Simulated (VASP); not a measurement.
# Zr18HClO36 in VASP: single point with PBE+D3(BJ)

Aim: the single point of Zr18HClO36 with PBE+D3(BJ).

Program: VASP 6.6.1. These are calculated values, not measurements. Logs are shortened: lines on timing, memory, paths and dates and some standing lists are left out, and cuts for length are marked.

## 1. The cell of the first run

The cell holds a slab with vacuum, 56 atoms: a = 10.798 Å, b = 10.798 Å, c = 19.908 Å, α = 90.00°, β = 90.00°, γ = 60.00°.

## 2. Single point, PBE+D3(BJ)

Contents of INCAR:

```
PREC     = Accurate       # precision mode
ENCUT    = 520            # plane-wave cutoff, eV
EDIFF    = 1E-6           # SCF threshold, eV
ISMEAR   = 0              # smearing method
SIGMA    = 0.03           # smearing width, eV
LREAL    = Auto         
LASPH    = True           # aspherical terms in the spheres
NELM     = 120            # most SCF steps
ALGO     = Normal         # electronic algorithm
ISIF     = 2              # what is computed and relaxed
LWAVE    = False          # write WAVECAR
LCHARG   = False          # write CHGCAR
GGA      = PE             # functional
IVDW     = 12             # dispersion correction
NBANDS   = 254            # bands
GGA_COMPAT= False        
NELMDL   = -8
```

Contents of KPOINTS:

```
regular mesh
0
Gamma
  1 1 1
```

Contents of POSCAR:

```
Zr18HClO36
1.0
   10.7975210000      0.0000000000      0.0000000000
    5.3987600000      9.3509270000      0.0000000000
    0.0000000000      0.0000000000     19.9080690000
Zr O Cl H
18 36 1 1
Direct
    0.8888890000      0.2222220000      0.1624810000
    0.2222220000      0.2222220000      0.1624810000
    0.5555560000      0.2222220000      0.1624810000
    0.8888890000      0.5555560000      0.1624810000
    0.2222220000      0.5555560000      0.1624810000
    0.5555560000      0.5555560000      0.1624810000
    0.8888890000      0.8888890000      0.1624810000
    0.2222220000      0.8888890000      0.1624810000
    0.5555560000      0.8888890000      0.1624810000
    0.0025739581     -0.0050112092      0.3057652432
    0.3339387522     -0.0003005958      0.3057206326
    0.6663349591      0.0000575291      0.3054966745
    0.0025789105      0.3357665201      0.3057612652
    0.3278478487      0.3312088686      0.3050045125
    0.6895769938      0.3218952241      0.3104044969
   -0.0012331521      0.6672990206      0.3041537657
    0.3278958716      0.6742838480      0.3050062964
    0.6663989611      0.6669597780      0.3054999723
    0.1078430831      0.4435431231      0.3446275064
    0.3784233766      0.4774265654      0.3625619121
    0.7883813880      0.4484149764      0.3412599387
    0.1078256172      0.7819425310      0.3446270167
    0.4437264493      0.7802725259      0.3443351788
    0.7749710708      0.7791594522      0.3453016403
    0.1144852199      0.1094361332      0.3440949633
    0.4437189410      0.1093336419      0.3443409358
    0.7883501135      0.0965647915      0.3412762360
    0.0000000000      0.0000000000      0.1993840000
    0.3333330000      0.0000000000      0.1993840000
    0.6666670000      0.0000000000      0.1993840000
    0.0000000000      0.3333330000      0.1993840000
    0.3333330000      0.3333330000      0.1993840000
    0.6666670000      0.3333330000      0.1993840000
    0.0000000000      0.6666670000      0.1993840000
    0.3333330000      0.6666670000      0.1993840000
    0.6666670000      0.6666670000      0.1993840000
    0.8910137744      0.2211569645      0.2693493165
    0.2232827173      0.2223030047      0.2675458837
    0.5510438428      0.2357056737      0.2739740756
    0.8897302095      0.5595609615      0.2665319994
    0.2222533219      0.5555445431      0.2665425482
    0.5510274727      0.5465713794      0.2739804704
    0.8897158337      0.8840513175      0.2665373820
    0.2232730935      0.8877462285      0.2675496845
    0.5564776669      0.8884300829      0.2671811452
    0.7777780000      0.7777780000      0.1255770000
    0.1111110000      0.7777780000      0.1255770000
    0.4444440000      0.7777780000      0.1255770000
    0.7777780000      0.1111110000      0.1255770000
    0.1111110000      0.1111110000      0.1255770000
    0.4444440000      0.1111110000      0.1255770000
    0.7777780000      0.4444440000      0.1255770000
    0.1111110000      0.4444440000      0.1255770000
    0.4444440000      0.4444440000      0.1255770000
    0.6425268920      0.3454494405      0.4365211067
    0.4453092644      0.4439944603      0.4013359821
```

Potentials or basis: VASP PAW PBE potentials, release 64 (Zr_sv, O, Cl, H).

Launch:

```
$ cat potpaw_PBE.64/Zr_sv/POTCAR potpaw_PBE.64/O/POTCAR potpaw_PBE.64/Cl/POTCAR potpaw_PBE.64/H/POTCAR > POTCAR
$ mpirun -np 1 vasp_gam > vasp.out
```

OUTCAR:

```text
PREC = Accurate
   ENCUT = 520
   EDIFF = 1E-6
   ISMEAR = 0
   LREAL = Auto
   LASPH = True
   NELM = 120
   ISIF = 2
   GGA = PE
   IVDW = 12
   NELMDL = -8
 IVDW          = 12

 ion  position               nearest neighbor table
   1  0.889  0.222  0.162-  37 2.13  28 2.20  31 2.20  33 2.20  52 2.20  49 2.20  50 2.20  15 3.49
                            13 3.56  10 3.56   7 3.60   8 3.60   3 3.60   2 3.60   6 3.60   4 3.60
   2  0.222  0.222  0.162-  38 2.09  29 2.20  32 2.20  31 2.20  53 2.20  50 2.20  51 2.20  14 3.48
                            13 3.52  11 3.53   8 3.60   1 3.60   4 3.60   9 3.60   5 3.60   3 3.60
   3  0.556  0.222  0.162-  30 2.20  33 2.20  54 2.20  49 2.20  32 2.20  51 2.20  39 2.22  12 3.52
                            14 3.55   9 3.60   7 3.60   1 3.60   6 3.60   5 3.60   2 3.60  15 3.67
   4  0.889  0.556  0.162-  40 2.07  34 2.20  36 2.20  46 2.20  53 2.20  31 2.20  52 2.20  16 3.50
                            13 3.52  18 3.53   7 3.60   9 3.60   6 3.60   5 3.60   2 3.60   1 3.60
   5  0.222  0.556  0.162-  41 2.07  35 2.20  34 2.20  47 2.20  54 2.20  32 2.20  53 2.20  16 3.51
                            14 3.53  17 3.53   8 3.60   7 3.60   4 3.60   2 3.60   3 3.60   6 3.60
   6  0.556  0.556  0.162-  36 2.20  48 2.20  52 2.20  33 2.20  35 2.20  54 2.20  42 2.22  18 3.53
                            17 3.55   9 3.60   4 3.60   1 3.60   8 3.60   3 3.60   5 3.60  15 3.67
   7  0.889  0.889  0.162-  43 2.07  34 2.20  28 2.20  30 2.20  49 2.20  46 2.20  47 2.20  16 3.50
                            10 3.52  12 3.53   4 3.60   1 3.60   3 3.60   5 3.60   9 3.60   8 3.60
   8  0.222  0.889  0.162-  44 2.09  35 2.20  29 2.20  28 2.20  50 2.20  47 2.20  48 2.20  17 3.48
                            10 3.52  11 3.53   5 3.60   2 3.60   1 3.60   7 3.60   6 3.60   9 3.60
   9  0.556  0.889  0.162-  45 2.08  36 2.20  30 2.20  51 2.20  46 2.20  29 2.20  48 2.20  18 3.52
[... 44 lines left out ...]
  44  0.223  0.888  0.268-   8 2.09  17 2.13  10 2.20  11 2.22
  45  0.556  0.888  0.267-   9 2.08  18 2.21  12 2.21  11 2.22
  46  0.778  0.778  0.126-   4 2.20   7 2.20   9 2.20
  47  0.111  0.778  0.126-   5 2.20   8 2.20   7 2.20
  48  0.444  0.778  0.126-   6 2.20   8 2.20   9 2.20
  49  0.778  0.111  0.126-   7 2.20   1 2.20   3 2.20
  50  0.111  0.111  0.126-   8 2.20   2 2.20   1 2.20
  51  0.444  0.111  0.126-   9 2.20   2 2.20   3 2.20
  52  0.778  0.444  0.126-   1 2.20   6 2.20   4 2.20
  53  0.111  0.444  0.126-   2 2.20   4 2.20   5 2.20
  54  0.444  0.444  0.126-   3 2.20   5 2.20   6 2.20
  55  0.643  0.345  0.437-  15 2.55
  56  0.445  0.444  0.401-  20 0.99

  LATTYP: Found a hexagonal cell.
 ALAT       =    10.7975203309
 C/A-ratio  =     1.8437630484

  Lattice vectors:

 A1 = (  -5.3987600000,  -9.3509270000,   0.0000000000)
 A2 = (  10.7975210000,   0.0000000000,   0.0000000000)
 A3 = (   0.0000000000,   0.0000000000,  19.9080690000)

Analysis of symmetry for initial positions (statically):
=====================================================================
 Subroutine PRICEL returns:
 Original cell was already a primitive cell.

 Routine SETGRP: Setting up the symmetry group for a
 hexagonal supercell.

 Subroutine GETGRP returns: Found  1 space group operations
 (whereof  1 operations were pure point group operations)
 out of a pool of 24 trial point group operations.

The static configuration has the point symmetry C_1 .

Analysis of symmetry for dynamics (positions and initial velocities):
=====================================================================
 Subroutine PRICEL returns:
 Original cell was already a primitive cell.

 Routine SETGRP: Setting up the symmetry group for a
 hexagonal supercell.

 Subroutine GETGRP returns: Found  1 space group operations
 (whereof  1 operations were pure point group operations)
 out of a pool of 24 trial point group operations.

The dynamic configuration has the point symmetry C_1 .

 Subroutine INISYM returns: Found  1 space group operations
 (whereof  1 operations are pure point group operations),
 and found     1 'primitive' translations

----------------------------------------------------------------------------------------

                                     Primitive cell

  volume of cell :    2010.0546

[... 130 lines left out ...]
 Grid dimensions read from file:
 generate k-points for:    1    1    1

 Generating k-lattice:

  Cartesian coordinates                     Fractional coordinates (reciprocal lattice)
     0.092613851 -0.053470630  0.000000000     1.000000000  0.000000000  0.000000000
     0.000000000  0.106941269  0.000000000     0.000000000  1.000000000  0.000000000
     0.000000000  0.000000000  0.050230889     0.000000000  0.000000000  1.000000000

  Length of vectors
     0.106941262  0.106941269  0.050230889

  Shift w.r.t. Gamma in fractional coordinates (k-lattice)
     0.000000000  0.000000000  0.000000000

 Subroutine IBZKPT returns following result:
 ===========================================

 Found      1 irreducible k-points:

 Following reciprocal coordinates:
            Coordinates               Weight
  0.000000  0.000000  0.000000      1.000000
   k-points           NKPTS =      1   k-points in BZ     NKDIM =      1   number of bands    NBANDS=    254
   number of dos      NEDOS =    301   number of ions     NIONS =     56
   total plane-waves  NPLWV = 960000
   dimension x,y,z NGX =    80 NGY =   80 NGZ =  150
   dimension x,y,z NGXF=   160 NGYF=  160 NGZF=  300
   ions per type =              18  36   1   1
   NGX,Y,Z   is equivalent  to a cutoff of  12.32, 12.32, 12.53 a.u.
   NGXF,Y,Z  is equivalent  to a cutoff of  24.63, 24.63, 25.05 a.u.
 SYSTEM =  unknown system
   PREC   = accura    normal or accurate (medium, high low for compatibility)
   ISTART =      0    job   : 0-new  1-cont  2-samecut
   ICHARG =      2    charge: 1-file 2-atom 10-const
   ISPIN  =      1    spin polarized calculation?
   LNONCOLLINEAR =      F non collinear calculations
   LSORBIT =      F    spin-orbit coupling
   LASPH  =      T    aspherical Exc in radial PAW
   ENCUT  =  520.0 eV  38.22 Ry    6.18 a.u.  20.08 20.08 37.02*2*pi/ulx,y,z
   NELM   =    120;   NELMIN=  2; NELMDL= -8     # of ELM steps
   EDIFF  = 0.1E-05   stopping-criterion for ELM
   LREAL  =      T    real-space projection
   EDIFFG = 0.1E-04   stopping-criterion for IOM
   NSW    =      0    number of steps for IOM
[... 5 lines left out ...]
   TEBEG  =    0.0;   TEEND  =   0.0 temperature during run
   PSTRESS=    0.0 pullay stress
   NELECT =     440.0000    total number of electrons
   NUPDOWN=      -1.0000    fix difference up-down
   EMIN   =  10.00;   EMAX   =-10.00  energy-range for DOS
   EFERMI =   0.00;   METHOD = LEGACY
   ISMEAR =     0;   SIGMA  =   0.03  broadening in eV -4-tet -1-fermi 0-gaus
   EFERMI_NEDOS =   21; number of points for ismear=-14 and -15
   IALGO  =     38    algorithm
   IMIX   =      4    mixing-type and parameters
     AMIX     =   0.40;   BMIX     =  1.00
     AMIX_MAG =   1.60;   BMIX_MAG =  1.00
  volume/ion in A,a.u.               =      35.89       242.22
  Fermi-wavevector in a.u.,A,eV,Ry     =   0.986635  1.864469 13.244568  0.973448
  Thomas-Fermi vector in A             =   2.118030
   LORBIT       =      0    0 simple, 1 ext, 2 COOP (PROOUT), +10 PAW based schemes
   GGA     = PE    functional components
   LHFCALC =     F    Hartree Fock is set to
   AEXX    =    0.0000 exact exchange contribution
   IVDW    =    12    specifies the selected vdW correction
   LEPSILON=     F    determine dielectric tensor
   LRPA    =     F    only Hartree local field effects (RPA)
 non-spin polarized calculation
 Gauss-broadening in eV      SIGMA  =   0.03
  energy-cutoff  :      520.00
  volume of cell :     2010.05
 maximum number of plane-waves:     27041
   NGX = 41   NGY = 41   NGZ = 75

 number of electron     439.9999999 magnetization

 Free energy of the ion-electron system (eV)
  ---------------------------------------------------
  ext. energy  EPLUGINS =         0.00000000
  ---------------------------------------------------
  free energy    TOTEN  =      -511.54005735 eV

  energy without entropy =     -511.54005735  energy(sigma->0) =     -511.54005735

 E-fermi :  -2.1856     XC(G=0):  -4.3384

 val. band max:       -2.3950592157   @ k =   0.0000   0.0000   0.0000
 cond. band min:       1.1476131970   @ k =   0.0000   0.0000   0.0000
 fundamental gap:      3.5426724128
 Fermi energy:        -2.1855624518

 k-point     1 :       0.0000    0.0000    0.0000
  band No.  band energies     occupation
      1     -50.6702      2.00000
      2     -50.6617      2.00000
      3     -50.6383      2.00000
      4     -50.6291      2.00000
      5     -50.5866      2.00000
      6     -50.5834      2.00000
[... 224 lines left out ...]
    231       1.5939      0.00000
    232       1.6496      0.00000
 [bands above 232 left out]

------------------------ aborting loop because EDIFF is reached ----------------------------------------

 Edisp (eV)   -9.46427

 E8    (eV) :    -4.1768

  FORCE on cell =-STRESS in cart. coord.  units (eV):
  Direction    XX          YY          ZZ          XY          YZ          ZX
  --------------------------------------------------------------------------------------
  -------------------------------------------------------------------------------------
  Total     -43.16383   -46.58747     5.48669    -2.97522    -0.03132     0.05424
  in kB     -34.40509   -37.13401     4.37334    -2.37149    -0.02497     0.04323
  external pressure =      -22.39 kB  Pullay stress =        0.00 kB

 VOLUME and BASIS-vectors are now :
 -----------------------------------------------------------------------------
  energy-cutoff  :      520.00
  volume of cell :     2010.05
      direct lattice vectors                 reciprocal lattice vectors
    10.797521000  0.000000000  0.000000000     0.092613851 -0.053470630  0.000000000
     5.398760000  9.350927000  0.000000000     0.000000000  0.106941269  0.000000000
     0.000000000  0.000000000 19.908069000     0.000000000  0.000000000  0.050230889

 POSITION                                       TOTAL-FORCE (eV/Angst)
 -----------------------------------------------------------------------------------
     10.79752      2.07798      3.23468        -0.359669      0.207271      0.176003
      3.59917      2.07798      3.23468        -0.016850      0.027864     -0.046623
      7.19835      2.07798      3.23468         0.427357      0.515493      0.855930
     12.59711      5.19496      3.23468         0.165921      0.001732      0.012461
      5.39876      5.19496      3.23468        -0.055093      0.030525      0.056763
      8.99794      5.19496      3.23468        -0.232223     -0.628839      0.856275
[... 48 lines left out ...]
      8.80270      3.23027      8.69029        -0.006211      0.002674      0.005700
      7.20526      4.15176      7.98982         0.049736     -0.029449      0.079813
 -----------------------------------------------------------------------------------
    total drift:                                0.010465      0.024737     -0.019402

  FREE ENERGIE OF THE ION-ELECTRON SYSTEM (eV)
  ---------------------------------------------------
  free  energy   TOTEN  =      -521.0043310518 eV

  energy  without entropy=     -521.0043310518  energy(sigma->0) =     -521.00433105
```

Wall time 40 min (1 thread of Intel Xeon 8259CL, shared host); peak memory 1.7 GiB.

Results:

| Quantity | Value |
| --- | --- |
| Free energy | -521.0043 eV |
| Largest force | 1.087 eV/Å |
| Band gap on the k mesh | 3.54 eV |
| Dispersion energy per atom | -0.169 eV |

Forces in eV/Å, atoms in the order of the input:
```
Zr  -0.360  0.207  0.176
Zr  -0.017  0.028 -0.047
Zr   0.427  0.515  0.856
Zr   0.166  0.002  0.012
Zr  -0.055  0.031  0.057
Zr  -0.232 -0.629  0.856
Zr   0.081 -0.146  0.013
Zr  -0.033  0.001 -0.047
Zr  -0.053  0.029  0.116
Zr  -0.001  0.006  0.031
Zr  -0.011  0.007  0.038
Zr   0.004 -0.011  0.045
Zr  -0.006 -0.005  0.031
Zr   0.024  0.004  0.043
Zr  -0.027  0.014  0.050
Zr   0.021 -0.015  0.054
Zr   0.004 -0.024  0.043
Zr   0.009  0.001  0.043
O   -0.001  0.010  0.011
O   -0.040  0.024 -0.056
O   -0.004  0.005 -0.001
O   -0.009 -0.003  0.012
O    0.010 -0.002  0.009
O   -0.013  0.001  0.009
O   -0.002  0.002  0.012
O    0.007 -0.007  0.010
O   -0.003  0.004  0.001
O   -0.024  0.043  0.360
O   -0.045  0.027  0.287
O   -0.011  0.704  0.593
O   -0.047  0.002  0.356
O    0.022 -0.242  0.151
O    0.374 -0.214 -0.049
O    0.173 -0.104 -0.178
O    0.223  0.099  0.151
O   -0.613 -0.348  0.595
O    0.023 -0.015 -0.015
O   -0.007  0.001  0.003
O    0.000  0.003 -0.012
O   -0.011 -0.003  0.007
O   -0.014  0.007 -0.003
O    0.008  0.004 -0.010
O    0.001  0.016  0.007
O    0.002  0.007  0.001
O   -0.003  0.003  0.013
O   -0.081  0.044 -0.466
O    0.044  0.042 -0.502
O    0.013 -0.038 -0.518
O   -0.057 -0.033 -0.555
O    0.022 -0.009 -0.531
O    0.037  0.006 -0.519
O    0.003  0.065 -0.556
O   -0.021 -0.061 -0.504
O    0.056 -0.031 -0.569
Cl  -0.006  0.003  0.006
H    0.050 -0.029  0.080
```

Levels at points of the mesh, in eV from the valence-band top:
```
           k point  band 218  band 219  band 220  band 221  band 222  band 223
(0.00, 0.00, 0.00)     -0.32     -0.21      0.00      3.54      3.55      3.73
```

Caveat: the k points lie up to 0.67 Å⁻¹ apart; there is no dipole correction, which matters where the two faces differ.
